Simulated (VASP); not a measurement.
CaF2 (fluorite): the mBJ gap over mesh and path against the volume, with the cell scaled uniformly; PBEsol's own equilibrium is at 13.323 Å³/atom. VASP (PAW), 520 eV cut-off, 8×8×8 Γ-centred mesh, Gaussian smearing of 0.050 eV, potentials Ca_sv F. mBJ is a potential without an energy functional, so only the levels count. Fit the value as a straight line in ln V.

```json
[
 {"V (Å³/atom)": "11.724", "mBJ gap over mesh and path (eV)": "10.843"},
 {"V (Å³/atom)": "12.124", "mBJ gap over mesh and path (eV)": "10.716"},
 {"V (Å³/atom)": "12.523", "mBJ gap over mesh and path (eV)": "10.586"},
 {"V (Å³/atom)": "12.923", "mBJ gap over mesh and path (eV)": "10.455"},
 {"V (Å³/atom)": "13.323", "mBJ gap over mesh and path (eV)": "10.324"},
 {"V (Å³/atom)": "13.723", "mBJ gap over mesh and path (eV)": "10.200"}
]
```

Question: Fit the rows as the text says and predict the value at 14.122.

Answer: The slope against ln V is -4.10 eV, the volume deformation potential of this gap. The line misses the rows by up to 0.007 and gives 10.087 at 14.122. The run gave 10.077, -0.010 from the line.

Left out are failed runs and those whose mesh is unfit for this quantity.

The compound is CaF2 in the fluorite structure.
